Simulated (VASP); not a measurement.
# TiPd2 (I4/mmm) in VASP: electric field gradients with r2SCAN

Aim: the electric field gradients of TiPd2 with r2SCAN.

Program: VASP 6.6.1. These are calculated values, not measurements. Logs are shortened: lines on timing, memory, paths and dates and some standing lists are left out, and cuts for length are marked.

### Step 1. The cell of the first run

Symmetry: I4/mmm, No. 139, tetragonal system. The conventional cell has a = 3.246 Å, b = 3.246 Å, c = 8.673 Å, α = 90.00°, β = 90.00°, γ = 90.00°. Within 3.5 Å of Ti (site symmetry 4/mmm) lie 10 Pd at 2.67 to 2.97 Å and 4 Ti at 3.25 Å. Pd (site symmetry 4mm) has 5 Ti at 2.67 to 2.97 Å and 9 Pd at 2.73 to 3.25 Å within 3.5 Å.

### Step 2. Electric field gradients, r2SCAN

Input file POSCAR:

```
TiPd2
1.0
   -1.6228047510      1.6228047510      4.3365778823
    1.6228047510     -1.6228047510      4.3365778823
    1.6228047510      1.6228047510     -4.3365778823
Ti Pd
1 2
Direct
    0.0000000000      0.0000000000      0.0000000000
    0.6571631530      0.6571631530      0.0000000000
    0.3428368470      0.3428368470      0.0000000000
```

Input file INCAR.step1:

```
ALGO     = Normal         # electronic algorithm
EDIFF    = 1E-4           # SCF threshold, eV
ENCUT    = 520            # plane-wave cutoff, eV
GGA      = PE             # functional
ISMEAR   = -1             # smearing method
LASPH    = T              # aspherical terms in the spheres
LCHARG   = F              # write CHGCAR
LREAL    = F              # projectors in reciprocal space
LWAVE    = T              # write WAVECAR
NBANDS   = 23             # bands
NELM     = 80             # most SCF steps
PREC     = Accurate       # precision mode
SIGMA    = 0.005          # smearing width, eV
```

Input file INCAR.step2:

```
ALGO     = Normal         # electronic algorithm
EDIFF    = 1E-8           # SCF threshold, eV
ENCUT    = 520            # plane-wave cutoff, eV
ISIF     = 2              # what is computed and relaxed
ISMEAR   = -1             # smearing method
ISTART   = 1            
LASPH    = T              # aspherical terms in the spheres
LCHARG   = F              # write CHGCAR
LEFG     = T            
LMIXTAU  = T            
LREAL    = F              # projectors in reciprocal space
LWAVE    = F              # write WAVECAR
METAGGA  = R2SCAN         # meta-GGA
NBANDS   = 23             # bands
NELM     = 80             # most SCF steps
PREC     = Accurate       # precision mode
SIGMA    = 0.005          # smearing width, eV
```

Input file KPOINTS:

```
k-points
0
Gamma
  15 15 15
```

Potentials or basis: VASP PAW PBE potentials, release 64 (Ti_sv, Pd).

Command:

```bash
cat potpaw_PBE.64/Ti_sv/POTCAR potpaw_PBE.64/Pd/POTCAR > POTCAR
cp INCAR.step1 INCAR
mpirun -np 1 vasp_std > vasp.out
cp INCAR.step2 INCAR
mpirun -np 1 vasp_std > vasp.out
```

OUTCAR:

```text
EDIFF = 1E-8
   ENCUT = 520
   ISIF = 2
   ISMEAR = -1
   ISTART = 1
   LASPH = T
   LREAL = F
   METAGGA = R2SCAN
   NELM = 80
   PREC = Accurate

 ion  position               nearest neighbor table
   1  0.000  0.000  0.000-   2 2.67   2 2.67   2 2.67   3 2.67   2 2.67   3 2.67   3 2.67   3 2.67
                             2 2.97   3 2.97
   2  0.657  0.657  0.000-   1 2.67   1 2.67   1 2.67   1 2.67   3 2.73   3 2.80   3 2.80   3 2.80
                             3 2.80   1 2.97
   3  0.343  0.343  0.000-   1 2.67   1 2.67   1 2.67   1 2.67   2 2.73   2 2.80   2 2.80   2 2.80
                             2 2.80   1 2.97

  LATTYP: Found a body centered tetragonal cell.
 ALAT       =     3.2456095020
 C/A-ratio  =     2.6722733463

  Lattice vectors:

 A1 = (  -1.6228047510,   1.6228047510,   4.3365778823)
 A2 = (   1.6228047510,  -1.6228047510,   4.3365778823)
 A3 = (   1.6228047510,   1.6228047510,  -4.3365778823)

Analysis of symmetry for initial positions (statically):
=====================================================================
 Subroutine PRICEL returns:
 Original cell was already a primitive cell.

 Routine SETGRP: Setting up the symmetry group for a
 body centered tetragonal supercell.

 Subroutine GETGRP returns: Found 16 space group operations
 (whereof 16 operations were pure point group operations)
 out of a pool of 16 trial point group operations.

The static configuration has the point symmetry D_4h.

Analysis of symmetry for dynamics (positions and initial velocities):
=====================================================================
 Subroutine PRICEL returns:
 Original cell was already a primitive cell.

 Routine SETGRP: Setting up the symmetry group for a
 body centered tetragonal supercell.

 Subroutine GETGRP returns: Found 16 space group operations
 (whereof 16 operations were pure point group operations)
 out of a pool of 16 trial point group operations.

The dynamic configuration has the point symmetry D_4h.

 Subroutine INISYM returns: Found 16 space group operations
 (whereof 16 operations are pure point group operations),
 and found     1 'primitive' translations

----------------------------------------------------------------------------------------
[... 136 lines left out ...]
  ext. energy  EPLUGINS =         0.00000000
  ---------------------------------------------------
  free energy    TOTEN  =       -60.82632200 eV

  energy without entropy =      -60.82608985  energy(sigma->0) =      -60.82620593

 E-fermi :   9.7956     XC(G=0): -13.7204

 val. band max:        9.7954836908   @ k =   0.2000   0.2000   0.2000
 cond. band min:       9.8006539915   @ k =  -0.1333   0.2000   0.0667
 fundamental gap:      0.0051703007
 Fermi energy:         9.7955677964

 k-point     1 :       0.0000    0.0000    0.0000
  band No.  band energies     occupation
      1     -49.9233      2.00000
      2     -25.1299      2.00000
      3     -25.0418      2.00000
      4     -25.0418      2.00000
      5       2.3498      2.00000
      6       5.2139      2.00000
[... 613 lines left out ...]
     22      17.3949      0.00000
     23      19.1640      0.00000

 [... further k-points ...]

------------------------ aborting loop because EDIFF is reached ----------------------------------------

  FORCE on cell =-STRESS in cart. coord.  units (eV):
  Direction    XX          YY          ZZ          XY          YZ          ZX
  --------------------------------------------------------------------------------------
  -------------------------------------------------------------------------------------
  Total        0.2016706      0.2016706      0.1862532      0.0000000     -0.0000000      0.0000000
  in kB        7.0731594      7.0731594      6.5324286      0.0000000     -0.0000000      0.0000000
  external PRESSURE =       6.8929158 kB  Pullay stress =       0.0000000 kB

 VOLUME and BASIS-vectors are now :
 -----------------------------------------------------------------------------
  energy-cutoff  :      520.00
  volume of cell :       45.68
      direct lattice vectors                 reciprocal lattice vectors
    -1.622804751  1.622804751  4.336577882     0.000000000  0.308108538  0.115298287
     1.622804751 -1.622804751  4.336577882     0.308108538  0.000000000  0.115298287
     1.622804751  1.622804751 -4.336577882     0.308108538  0.308108538  0.000000000

 POSITION                                       TOTAL-FORCE (eV/Angst)
 -----------------------------------------------------------------------------------
      0.00000      0.00000      0.00000        -0.000000     -0.000000      0.000000
      0.00000      0.00000      5.69968        -0.000000     -0.000000     -0.002144
      0.00000      0.00000      2.97348         0.000000      0.000000      0.002144
 -----------------------------------------------------------------------------------
    total drift:                               -0.000000     -0.000000      0.000000

  FREE ENERGIE OF THE ION-ELECTRON SYSTEM (eV)
  ---------------------------------------------------
  free  energy   TOTEN  =       -60.8263220000 eV

  energy  without entropy=      -60.8260898534  energy(sigma->0) =      -60.82620593

 Electric field gradients (V/A^2)
---------------------------------------------------------------------
 ion       V_xx      V_yy      V_zz      V_xy      V_xz      V_yz
---------------------------------------------------------------------
   1      -6.470    -6.470    12.940     0.002     0.001     0.001
   2      47.834    47.834   -95.668    -0.001    -0.001    -0.001
   3      47.834    47.834   -95.668    -0.001    -0.001    -0.001
---------------------------------------------------------------------

 Electric field gradients after diagonalization (V/A^2)
 (convention: |V_zz| > |V_xx| > |V_yy|)
----------------------------------------------------------------------
 ion       V_xx      V_yy      V_zz     asymmetry (V_yy - V_xx)/ V_zz
----------------------------------------------------------------------
   1      -6.472    -6.468    12.940       0.000
   2      47.835    47.833   -95.668       0.000
   3      47.835    47.833   -95.668       0.000
----------------------------------------------------------------------

           NMR quadrupolar parameters

 Cq : quadrupolar parameter    Cq=e*Q*V_zz/h
 eta: asymmetry parameters     (V_yy - V_xx)/ V_zz
 Q  : nuclear electric quadrupole moment in mb (millibarn)
----------------------------------------------------------------------
 ion       Cq(MHz)       eta       Q (mb)
----------------------------------------------------------------------
   1       0.031       0.000       1.000
   2      -0.231       0.000       1.000
   3      -0.231       0.000       1.000
----------------------------------------------------------------------
```

OSZICAR.step1:

```text
N       E                     dE             d eps       ncg     rms          rms(c)
DAV:   1     0.282172237829E+03    0.28217E+03   -0.15921E+04 13248   0.154E+03
DAV:   2    -0.728280944199E+01   -0.28946E+03   -0.27232E+03 14242   0.401E+02
DAV:   3    -0.221918628821E+02   -0.14909E+02   -0.14457E+02 17463   0.916E+01
DAV:   4    -0.226152705428E+02   -0.42341E+00   -0.42198E+00 16200   0.139E+01
DAV:   5    -0.226298091509E+02   -0.14539E-01   -0.14538E-01 17654   0.244E+00    0.130E+01
DAV:   6    -0.210702517213E+02    0.15596E+01   -0.66513E+00 14203   0.320E+01    0.982E+00
DAV:   7    -0.204125497286E+02    0.65770E+00   -0.31348E+00 14532   0.261E+01    0.471E+00
DAV:   8    -0.201228737352E+02    0.28968E+00   -0.38011E-01 14180   0.889E+00    0.143E+00
DAV:   9    -0.201289999122E+02   -0.61262E-02   -0.52510E-02 16723   0.159E+00    0.649E-01
DAV:  10    -0.201266965616E+02    0.23034E-02   -0.87152E-03 15592   0.119E+00    0.113E-01
DAV:  11    -0.201267998402E+02   -0.10328E-03   -0.47021E-04 15314   0.220E-01    0.710E-02
DAV:  12    -0.201267440000E+02    0.55840E-04   -0.84569E-05 10328   0.122E-01
   1 F= -.20126744E+02 E0= -.20126593E+02  d E =-.302647E-03
```

Wall time 14 min (1 thread of Intel Xeon 6975P-C (Granite Rapids), shared host); peak memory 0.44 GiB.

Results:

* Free energy: -60.8263 eV
* Pressure: 0.7 GPa
* Band gap on the k mesh: zero (bands 16 and 17 overlap by 0.69 eV)
* Largest electric field gradient by atom: Ti +12.9; Pd -95.7 V/Å²

Forces in eV/Å, atoms in the order of the input:
```
Ti   0.000  0.000  0.000
Pd   0.000  0.000 -0.002
Pd   0.000  0.000  0.002
```

Levels at points of the mesh, in eV from the Fermi level:
```
           k point  band 13  band 14  band 15  band 16  band 17  band 18  band 19  band 20
(0.00, 0.00, 0.00)    -2.58    -2.58    -1.61    -0.53     1.05     1.05     1.14     2.17
```

Electric field gradients, principal values (V/Å²):
```csv
atom,least,middle,greatest (by size)
1 Ti,-6.468,-6.472,12.940
2 Pd,47.833,47.835,-95.668
3 Pd,47.833,47.835,-95.668
```

Caveat: without QUAD_EFG the Cq values of the log hold for a quadrupole moment of 1 mb, not for the nuclei; the PAW data sets were made with another functional, which shifts forces and pressure a little.
